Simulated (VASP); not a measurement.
Here is the system:

```xyz
2
Lattice="2.8072 0.0000 0.0000 0.0000 2.8072 0.0000 0.0000 0.0000 2.8072" Properties=species:S:1:pos:R:3 pbc="T T T"
Cr     0.0000     0.0000     0.0000
Cr     1.4036     1.4036     1.4036
```

Method: PBEsol GGA, VASP's PBE PAW potentials (set 64) (plane waves; VASP 6.6.1). Run with 480 eV cut-off, 12×12×12 Γ-centred mesh, first-order Methfessel-Paxton smearing of 0.10 eV, potentials Cr_pv.

Each row applies one change to this cell, which was relaxed at other settings and keeps the small stress of the first row; at a fixed cut-off the stress holds a Pulay part, so it need not integrate to ΔE exactly. Stress is in GPa, positive when the cell is compressed.

| change | ΔE (meV/atom) | σxx | σyy | σzz | largest shear component, with its sign (GPa) | largest force (eV/Å) |
|---|---|---|---|---|---|---|
| none | 0.0 | 1.18 | 1.18 | 1.18 | 0.00 | 0.000 |
| isotropic strain of +4.0 % | ? | ? | ? | ? | ? | ? |
| isotropic strain of +2.0 % | 27.0 | -13.95 | -13.95 | -13.95 | 0.00 | 0.000 |
| isotropic strain of -3.0 % | 98.4 | 33.11 | 33.11 | 33.11 | 0.00 | 0.000 |
| uniaxial strain of -3.0 % along x | ? | ? | ? | ? | ? | ? |
| atom 2 (Cr) moved by 0.100 Å along z | 15.1 | 1.65 | 1.65 | 2.32 | 0.00 | 0.683 |
| biaxial strain of +0.5 % in the xz plane | 0.1 | -2.24 | -0.42 | -2.24 | 0.00 | 0.000 |

Question: Some entries are withheld; supply them.

Answer: 
- isotropic strain of +4.0 %, ΔE (meV/atom): 112.8
- isotropic strain of +4.0 %, σxx: -25.27
- isotropic strain of +4.0 %, σyy: -25.27
- isotropic strain of +4.0 %, σzz: -25.27
- isotropic strain of +4.0 %, largest shear component, with its sign (GPa): 0.00
- isotropic strain of +4.0 %, largest force (eV/Å): 0.000
- uniaxial strain of -3.0 % along x, ΔE (meV/atom): 21.1
- uniaxial strain of -3.0 % along x, σxx: 19.24
- uniaxial strain of -3.0 % along x, σyy: 6.45
- uniaxial strain of -3.0 % along x, σzz: 6.45
- uniaxial strain of -3.0 % along x, largest shear component, with its sign (GPa): 0.00
- uniaxial strain of -3.0 % along x, largest force (eV/Å): 0.000

Failed runs are left out, and for metals the shear rows, which the mesh's noise covers.

The crystal is bcc Cr, run without spin polarisation. All values are thus for the non-magnetic state, not for the antiferromagnetic order that real chromium has at low temperature.
